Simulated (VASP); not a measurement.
All values below come from PBE GGA, VASP's PBE PAW potentials (set 64) (plane waves; VASP).

VASP ran on this input.

POSCAR:
```
NbN
1
   -0.0000000000     2.2092593487     2.2092593487
    2.2092593487    -0.0000000000     2.2092593487
    2.2092593487     2.2092593487    -0.0000000000
Nb N
1 1
Direct
  0.0000000000   0.0000000000   0.0000000000
  0.5000000000   0.5000000000   0.5000000000
```

### INCAR
```
ALGO=Fast
EDIFF=1E-5
EDIFFG=-0.03
ENCUT=450
GGA=PE
IBRION=2
ISIF=2
ISMEAR=1
LASPH=T
LCHARG=F
LMAXMIX=4
LREAL=F
LWAVE=F
NELM=100
NELMIN=4
NSW=20
PREC=Normal
SIGMA=0.1
SYSTEM=NbN
```

File KPOINTS:
```
Automatic mesh
0
G
16 16 16
0 0 0
```

POTCAR, in this order: Nb_sv N (PBE.64 set). Program: vasp_std.

What VASP printed:

### OSZICAR
```
       N       E                     dE             d eps       ncg     rms          rms(c)
DAV:   1     0.147073221049E+03    0.14707E+03   -0.96790E+03  3794   0.131E+03
DAV:   2    -0.156197672093E+02   -0.16269E+03   -0.15720E+03  4580   0.453E+02
DAV:   3    -0.235223684665E+02   -0.79026E+01   -0.75835E+01  5183   0.861E+01
DAV:   4    -0.239823774453E+02   -0.46001E+00   -0.45768E+00  5723   0.203E+01
DAV:   5    -0.240015472944E+02   -0.19170E-01   -0.18712E-01  5416   0.286E+00    0.127E+01
RMM:   6    -0.205532613469E+02    0.34483E+01   -0.11247E+01  4256   0.244E+01    0.407E+00
RMM:   7    -0.204947393173E+02    0.58522E-01   -0.95629E-01  4489   0.967E+00    0.270E+00
RMM:   8    -0.205120511974E+02   -0.17312E-01   -0.50914E-01  4853   0.560E+00    0.112E+00
RMM:   9    -0.205226858642E+02   -0.10635E-01   -0.20114E-01  4976   0.316E+00    0.540E-01
RMM:  10    -0.205309093503E+02   -0.82235E-02   -0.79175E-02  4963   0.198E+00    0.655E-01
RMM:  11    -0.205334638988E+02   -0.25545E-02   -0.46160E-02  4960   0.150E+00    0.241E-01
RMM:  12    -0.205356772577E+02   -0.22134E-02   -0.23363E-02  5604   0.824E-01    0.263E-01
RMM:  13    -0.205371621838E+02   -0.14849E-02   -0.14478E-02  5629   0.552E-01    0.342E-01
RMM:  14    -0.205375007913E+02   -0.33861E-03   -0.75425E-03  5385   0.436E-01    0.295E-01
RMM:  15    -0.205377322205E+02   -0.23143E-03   -0.53360E-03  5411   0.410E-01    0.212E-01
RMM:  16    -0.205379139520E+02   -0.18173E-03   -0.28242E-03  5381   0.281E-01    0.174E-01
RMM:  17    -0.205380737343E+02   -0.15978E-03   -0.19622E-03  4960   0.214E-01    0.163E-01
RMM:  18    -0.205380836335E+02   -0.98992E-05   -0.99373E-04  5247   0.212E-01    0.838E-02
RMM:  19    -0.205381240749E+02   -0.40441E-04   -0.76859E-04  5176   0.203E-01    0.845E-03
RMM:  20    -0.205381641691E+02   -0.40094E-04   -0.39882E-04  4324   0.130E-01    0.110E-02
RMM:  21    -0.205381894768E+02   -0.25308E-04   -0.26172E-04  3533   0.874E-02    0.109E-02
RMM:  22    -0.205382051107E+02   -0.15634E-04   -0.16972E-04  3286   0.641E-02    0.702E-03
RMM:  23    -0.205382146411E+02   -0.95304E-05   -0.11740E-04  3179   0.496E-02    0.466E-03
RMM:  24    -0.205382214071E+02   -0.67660E-05   -0.81984E-05  3047   0.434E-02
   1 F= -.20538221E+02 E0= -.20537921E+02  d E =-.205382E+02
```

### OUTCAR
```
------------------------ aborting loop because EDIFF is reached ----------------------------------------
  FORCE on cell =-STRESS in cart. coord.  units (eV):
  Direction    XX          YY          ZZ          XY          YZ          ZX
  --------------------------------------------------------------------------------------
  Total       -0.1046063     -0.1046063     -0.1046063      0.0000000      0.0000000      0.0000000
  in kB       -7.7713844     -7.7713844     -7.7713844      0.0000000      0.0000000      0.0000000
  external PRESSURE =      -7.7713844 kB  Pullay stress =       0.0000000 kB
  volume of cell :       21.57
      direct lattice vectors                 reciprocal lattice vectors
     0.000000000  2.209259349  2.209259349    -0.226320192  0.226320192  0.226320192
     2.209259349  0.000000000  2.209259349     0.226320192 -0.226320192  0.226320192
     2.209259349  2.209259349  0.000000000     0.226320192  0.226320192 -0.226320192
  FREE ENERGIE OF THE ION-ELECTRON SYSTEM (eV)
  ---------------------------------------------------
  free  energy   TOTEN  =       -20.5382214071 eV

  energy  without entropy=      -20.5373189690  energy(sigma->0) =      -20.53792059

 reached required accuracy - stopping structural energy minimisation
```
(Selected blocks of OUTCAR.)

File OUTCAR:
```
 val. band max:       13.7244684305   @ k =  -0.3125   0.3125   0.1250

 cond. band min:      13.7351699804   @ k =  -0.2500   0.3750   0.1250


 Fermi energy:        13.7342737813

 k-point     1 :       0.0000    0.0000    0.0000
  band No.  band energies     occupation
      1     -42.6952      2.00000
      2     -18.3644      2.00000
      3     -18.3644      2.00000
      4     -18.3644      2.00000
      5      -3.7861      2.00000
      6      10.4412      2.00000
      7      10.4419      2.00000
      8      10.4419      2.00000
      9      11.7606      2.00000
     10      11.7606      2.00000
     11      11.7606      2.00000
     12      13.5854      2.05631
     13      13.5857      2.05653

 k-point     2 :       0.0625    0.0000    0.0000
  band No.  band energies     occupation
      1     -42.6905      2.00000
      2     -18.4055      2.00000
      3     -18.3679      2.00000
      4     -18.3679      2.00000
      5      -3.7032      2.00000
      6       9.9685      2.00000
      7      10.0809      2.00000
      8      10.0815      2.00000
      9      11.9065      2.00000
     10      11.9065      2.00000
     11      12.0136      2.00000
     12      13.9827     -0.00249
     13      13.9829     -0.00246

 k-point     3 :       0.1250    0.0000    0.0000
  band No.  band energies     occupation
      1     -42.6770      2.00000
      2     -18.5206      2.00000
      3     -18.3776      2.00000
      4     -18.3776      2.00000
      5      -3.4649      2.00000
      6       9.0421      2.00000
      7       9.3749      2.00000
      8       9.3754      2.00000
      9      12.2272      2.00000
     10      12.2273      2.00000
     11      12.3966      2.00000
     12      14.9105     -0.00000
     13      14.9109     -0.00000

 k-point     4 :       0.1875    0.0000    0.0000
  band No.  band energies     occupation
      1     -42.6567      2.00000
      2     -18.6886      2.00000
      3     -18.3920      2.00000
...
```

At this cut-off the stress carries a Pulay error, which pulls relaxed volumes low.

The compound is NbN in the rock salt structure, the cubic δ form, which competes with hexagonal ones. It was relaxed first. VASP warned that the highest band is occupied, so more bands are needed.
